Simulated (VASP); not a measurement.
## Ba (space group P6/mmm): computed properties

Calculation: r2SCAN meta-GGA, VASP's PBE PAW potentials (set 64) (plane waves; VASP 6.6.1).

For Ba, the space group comes out as P6/mmm (191). The cell comes out as a = b = 4.311 Å, c = 3.913 Å, α = β = 90.00°, γ = 120.00° and the volume per atom comes out as 62.97 Å³/atom. The band gap (over mesh and band path) is none (metal, semimetal or under 0.01 eV) and the density is 3.62 g/cm³.

Space group P6/mmm (No. 191); a = b = 4.3110 Å, c = 3.9127 Å, α = β = 90.00°, γ = 120.00°

```csv
atom,site,symmetry,x,y,z
Ba,1a,6/mmm,0.0000,0.0000,0.0000
```

Unless said otherwise, spin-orbit coupling is left out, though it shifts the bands of the heavy elements here.

The structure comes from a measured Ba entry (Cmmm) of the Crystallography Open Database, whose conditions weren't checked. It was relaxed first, which changed the volume by -23 %. The relaxed cell has space group P6/mmm. This simple hexagonal cell is a product of the relaxation and not barium's stable form at ambient conditions, which is body-centred cubic. Symmetry was kept, so distortions that lower it aren't found.
